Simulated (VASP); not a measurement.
These are LDA (Ceperley-Alder, Perdew-Zunger), VASP's LDA PAW potentials (set 64) (plane waves; VASP) values and carry that method's errors.

Input for VASP

### POSCAR
```
Si
4.7433190
 -0.4999999698   0.4999999698   0.2778123565
  0.4999999698  -0.4999999698   0.2778123565
  0.4999999698   0.4999999698  -0.2778123565
Si
2
direct
  0.2500000000   0.7500000000   0.5000000000
  0.5000000000   0.5000000000   0.0000000000
```

File KPOINTS:
```
k-points along high-symmetry lines
11
Line-mode
Reciprocal
  0.000000   0.000000   0.000000 ! GAMMA
  0.000000   0.000000   0.500000 ! X

  0.000000   0.000000   0.500000 ! X
 -0.500000   0.500000   0.500000 ! M

 -0.500000   0.500000   0.500000 ! M
  0.000000   0.000000   0.000000 ! GAMMA

  0.000000   0.000000   0.000000 ! GAMMA
  0.328553   0.328553  -0.328553 ! Z

 -0.328553   0.671447   0.328553 ! Z_0
 -0.500000   0.500000   0.500000 ! M

  0.000000   0.000000   0.500000 ! X
  0.250000   0.250000   0.250000 ! P

  0.250000   0.250000   0.250000 ! P
  0.000000   0.500000   0.000000 ! N

  0.000000   0.500000   0.000000 ! N
  0.000000   0.000000   0.000000 ! GAMMA
```

INCAR:
```
SYSTEM = Si
PREC = Accurate
ENCUT = 400
EDIFF = 1E-7
NELM = 100
ALGO = Normal
LREAL = .FALSE.
LASPH = .TRUE.
ISMEAR = 0
SIGMA = 0.05
LWAVE = .FALSE.
LCHARG = .FALSE.
LORBIT = 11
ICHARG = 11
```

POTCAR, in this order: Si (LDA.64 set). Program: vasp_std. Read from the step before: CHGCAR.

What VASP printed:

File OSZICAR:
```
       N       E                     dE             d eps       ncg     rms          rms(c)
DAV:   1    -0.456368976418E+00   -0.45637E+00   -0.29205E+03  1408   0.659E+02
DAV:   2    -0.132088826341E+02   -0.12753E+02   -0.12209E+02  2080   0.680E+01
DAV:   3    -0.133864191804E+02   -0.17754E+00   -0.14672E+00  2112   0.874E+00
DAV:   4    -0.133869481157E+02   -0.52894E-03   -0.52891E-03  2176   0.411E-01
DAV:   5    -0.133869493222E+02   -0.12066E-05   -0.12059E-05  2120   0.119E-02
DAV:   6    -0.133869493332E+02   -0.10952E-07   -0.11686E-07  2224   0.721E-04
   1 F= -.13386949E+02 E0= -.13385373E+02  d E =-.315242E-02
```

**OUTCAR**
```
 val. band max:        9.8367680864   @ k =   0.0000   0.2500   0.0000

 cond. band min:       9.8506024295   @ k =  -0.1000   0.1000   0.1000



 k-point     1 :       0.0000    0.0000    0.0000
  band No.  band energies     occupation
      1      -4.4656      2.00000
      2       6.9766      2.00000
      3       6.9766      2.00000
      4       7.5845      2.00000
      5      10.9914      0.00000
      6      17.0701      0.00000
      7      18.5183      0.00000
      8      18.5400      0.00000

 k-point     2 :       0.0000    0.0000    0.0500
  band No.  band energies     occupation
      1      -4.4337      2.00000
      2       6.3051      2.00000
      3       7.0054      2.00000
      4       8.1181      2.00000
      5      11.2097      0.00000
      6      16.6343      0.00000
      7      18.2892      0.00000
      8      18.7778      0.00000

 k-point     3 :       0.0000    0.0000    0.1000
  band No.  band energies     occupation
      1      -4.3381      2.00000
      2       5.3521      2.00000
      3       7.0915      2.00000
      4       8.6768      2.00000
      5      11.8442      0.00000
      6      15.8328      0.00000
      7      17.7410      0.00000
      8      18.5837      0.00000

 k-point     4 :       0.0000    0.0000    0.1500
  band No.  band energies     occupation
      1      -4.1790      2.00000
      2       4.3799      2.00000
      3       7.2350      2.00000
      4       9.0910      2.00000
      5      12.7977      0.00000
      6      14.9727      0.00000
      7      17.0527      0.00000
      8      18.4348      0.00000

 k-point     5 :       0.0000    0.0000    0.2000
  band No.  band energies     occupation
      1      -3.9564      2.00000
      2       3.4273      2.00000
      3       7.4357      2.00000
      4       9.4419      2.00000
      5      13.9422      0.00000
      6      14.1188      0.00000
      7      16.3076      0.00000
      8      18.2705      0.00000
...
```

This silicon has the β-tin structure and is a metal here. The printed "val. band max" and "cond. band min" are only the sampled levels next to the Fermi level, so their small difference isn't a band gap.

The density is held fixed in this step, so its total energy and stress have no physical meaning.

The structure comes from a computed database's Si entry (I4_1/amd); how it stands against other phases isn't given here. It was relaxed first.
